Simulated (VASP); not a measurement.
Input:

```xyz
4
Lattice="1.9072 -3.1407 0.0000 1.9072 3.1407 0.0000 0.0000 0.0000 5.7574" Properties=species:S:1:pos:R:3 pbc="T T T"
Mn     0.0000     0.0000     2.8787
Mn     0.0000     0.0000     0.0000
As     1.9072     1.0469     1.4393
As     2.0087    -1.0469     4.3180
```
Starting moments (μB, in the order of the record's atoms Mn Mn As As): 3.6 3.6 0.0 0.0.

These are PBE GGA, VASP's PBE PAW potentials (set 64) (plane waves; VASP) values and carry that method's errors. Settings: 400 eV cut-off, 9×9×5 Γ-centred mesh, first-order Methfessel-Paxton smearing of 0.10 eV, potentials Mn_pv As.

The moments were started parallel, and other spin orders were not tried in this run.

Problem. Give the force on each atom (eV/Å).

Solution. 
```
atom      Fx      Fy      Fz
----  ------  ------  ------
Mn1    0.249   0.029  -0.037
Mn2    0.249   0.029   0.037
As3    0.054  -0.215   0.000
As4   -0.551   0.157   0.000
```

Problem. Give the stress tensor in GPa (positive for a compressed cell).

Solution. 
```
-5.64   0.79   0.00
 0.79  -1.64   0.00
 0.00   0.00  -6.78
```
The pressure is its mean diagonal, -4.69 GPa.

The compound is MnAs in the NiAs type structure. The cell was not relaxed at this level, atoms are displaced from their ideal sites.
